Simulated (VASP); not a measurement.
Write the native input for VASP 6.6.1 that does the following.

- Task: single point
- Functional: PBE
- Potentials or basis: VASP PAW PBE potentials, release 64 (S, Cd, Se)
- Cutoff: 500 eV
- k mesh: 4 × 4 × 2
- Occupations: gaussian, width 0.01 eV
- Spin: no spin polarisation
- Dipole correction: no
- Further INCAR settings: ALGO = Normal; EDIFF = 1e-06; NBANDS = 26

The structure of Cd2SeS lies in POSCAR:

```
Cd2SeS
1.0
    4.2477476704      0.0000000000      0.0000000000
    0.0000000000      4.2477476704      0.0000000000
    0.0000000000      0.0000000000      6.0010680105
S Cd Se
1 2 1
Direct
    0.0000000000      0.0000000000      0.0000000000
    0.0000000000      0.5000000000      0.7619663855
    0.5000000000      0.0000000000      0.2380336145
    0.5000000000      0.5000000000      0.5000000000
```

These files were run (other wordings do the same):

INCAR

```
ALGO     = Normal         # electronic algorithm
EDIFF    = 1E-6           # SCF threshold, eV
ENCUT    = 500            # plane-wave cutoff, eV
GGA      = PE             # functional
GGA_COMPAT= False        
ISIF     = 2              # what is computed and relaxed
ISMEAR   = 0              # smearing method
LASPH    = True           # aspherical terms in the spheres
LCHARG   = False          # write CHGCAR
LREAL    = False          # projectors in reciprocal space
LWAVE    = False          # write WAVECAR
NBANDS   = 26             # bands
NELM     = 120            # most SCF steps
PREC     = Accurate       # precision mode
SIGMA    = 0.01           # smearing width, eV
```

KPOINTS

```
k-points
0
Gamma
  4 4 2
```

Potentials or basis: VASP PAW PBE potentials, release 64 (S, Cd, Se).

Launch:

```bash
$ cat potpaw_PBE.64/S/POTCAR potpaw_PBE.64/Cd/POTCAR potpaw_PBE.64/Se/POTCAR > POTCAR
$ mpirun -np 1 vasp_std > vasp.out
```

It gave:

* Pressure: 1.8 GPa
* Largest force: 0.010 eV/Å
* Band gap on the k mesh: 0.76 eV

Caveat: the k points lie up to 0.52 Å⁻¹ apart; semilocal functionals underestimate gaps, and a narrow one can read as zero.

Run time: 25 s on 1 thread of Intel Xeon 8481C (shared host), peak memory 0.22 GiB.
